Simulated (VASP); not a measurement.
# CaMnS₂ (space group R-3m): computed properties

Computed with PBEsol GGA, VASP's PBE PAW potentials (set 64) (plane waves; VASP).

```yaml
space_group: R-3m (166)
cell: a = b = 3.8091 Å, c = 18.3835 Å, α = β = 90.00°, γ = 120.00°
volume_per_atom: 19.25 Å³/atom
band gap (over mesh and band path): none (metal, semimetal or under 0.01 eV)
cell_moment: 5.00 μB per primitive cell (one Mn, given below)
density: 3.43 g/cm³
```

```
CELL_PARAMETERS angstrom
      1.90453     1.09958     6.12784
     -1.90453     1.09958     6.12784
      0.00000    -2.19916     6.12784
ATOMIC_POSITIONS crystal
  Ca 0.00000 0.00000 0.00000
  Mn 0.50000 0.50000 0.50000
  S  0.24148 0.24148 0.24148
  S  0.75852 0.75852 0.75852
```

The run has a spin-polarised start and is ferromagnetic, with no Hubbard U; the absence of a gap holds for that order at this level. Other spin orders were not tried in this run.

The structure comes from a computed database's CaMnS2 entry (R-3m); how it stands against other phases isn't given here. It was relaxed first. Symmetry was kept, so distortions that lower it aren't found.
